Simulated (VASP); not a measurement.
```
NaBr
1.0
    0.00000     2.98500     2.98500
    2.98500     0.00000     2.98500
    2.98500     2.98500     0.00000
Na Br
1 1
Direct
  0.00000   0.00000   0.00000
  0.50000   0.50000   0.50000
```

The base run (VASP): PBE GGA, plane waves, VASP's PBE PAW potentials (set 64). Run with 400 eV cut-off, 7×7×7 Γ-centred mesh, Gaussian smearing of 0.050 eV, potentials Na_pv Br.

One setting is varied; ΔE counts from the most expensive setting. The base run took about 5 core-seconds. Times come from single runs on busy shared machines, so they are rough: good to a factor of about 2.

Pressures at a finite cut-off, here 400 eV, hold a Pulay part, which wasn't tested here.

```
setting                          cost over the base run  electronic steps  ΔE (meV/atom)  pressure (GPa)
-------------------------------  ----------------------  ----------------  -------------  --------------
KPOINTS 1×1×1 Γ-centred mesh                  about 1/3                12         2575.1           24.10
KPOINTS 2×2×2 Γ-centred mesh                  about 1/2                11          169.2            2.80
KPOINTS 4×4×4 Γ-centred mesh       within a factor of 2                11            1.5            0.59
base run                                      reference                11            0.0            0.55
KPOINTS 9×9×9 Γ-centred mesh       within a factor of 2                11            0.0            0.55
KPOINTS 13×13×13 Γ-centred mesh           about 3 times                11            0.0            0.55
```

Left out are runs that failed, have no time on record or changed the cell.

The compound is NaBr in the rock salt structure. The cell was not relaxed at this level.
